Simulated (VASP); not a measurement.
OSZICAR of a VASP run on Cr₃GaN (space group Pm-3m):

OSZICAR:
```
       N       E                     dE             d eps       ncg     rms          rms(c)
DAV:   1     0.548300111943E+03    0.54830E+03   -0.25130E+04  3272   0.191E+03
DAV:   2     0.663657361266E+01   -0.54166E+03   -0.51999E+03  2970   0.511E+02
DAV:   3    -0.495021010087E+02   -0.56139E+02   -0.53813E+02  3282   0.159E+02
DAV:   4    -0.517787971480E+02   -0.22767E+01   -0.22536E+01  3403   0.329E+01
DAV:   5    -0.518668239478E+02   -0.88027E-01   -0.87954E-01  4255   0.530E+00    0.312E+01
DAV:   6    -0.473176986410E+02    0.45491E+01   -0.56751E+01  3589   0.556E+01    0.107E+01
DAV:   7    -0.463403973915E+02    0.97730E+00   -0.87522E+00  3210   0.265E+01    0.725E+00
DAV:   8    -0.463649887275E+02   -0.24591E-01   -0.93484E-01  3359   0.548E+00    0.318E+00
DAV:   9    -0.463721349990E+02   -0.71463E-02   -0.18332E-01  3930   0.272E+00    0.919E-01
DAV:  10    -0.463728176110E+02   -0.68261E-03   -0.34987E-02  3374   0.142E+00    0.444E-01
DAV:  11    -0.463735346122E+02   -0.71700E-03   -0.30716E-03  4766   0.363E-01    0.222E-01
DAV:  12    -0.463735533703E+02   -0.18758E-04   -0.23172E-04  3751   0.102E-01    0.658E-02
DAV:  13    -0.463735543802E+02   -0.10100E-05   -0.46642E-05  4192   0.527E-02    0.274E-02
DAV:  14    -0.463735534562E+02    0.92409E-06   -0.34229E-06  3359   0.127E-02
   1 F= -.46373553E+02 E0= -.46352313E+02  d E =-.424811E-01  mag=    -0.0014
```

Problem. Which electronic solver shows in the log?

Solution. It is blocked Davidson (ALGO = Normal, or the opening steps of other solvers). The INCAR had ALGO = Normal.

Problem. How was spin treated?

Solution. Collinear spin (ISPIN = 2): the summary line carries one mag value, 0.00 μB in the cell.

Problem. Can the final energy be trusted as converged?

Solution. Self-consistency was reached. It stopped with EDIFF = 1E-6, NELM = 100 (LDA (Ceperley-Alder, Perdew-Zunger), plane waves, VASP's LDA PAW potentials (set 64)).  The run has a spin-polarised start. Other spin orders were not tried in this run.

The structure comes from a computed database's Cr3GaN entry (Pm-3m); how it stands against other phases isn't given here. The cell was not relaxed at this level. The run is one of a series of settings (GGA removed, POTCAR Cr_pv Ga_d N (LDA.64 set) against the base run), some of them coarse on purpose.
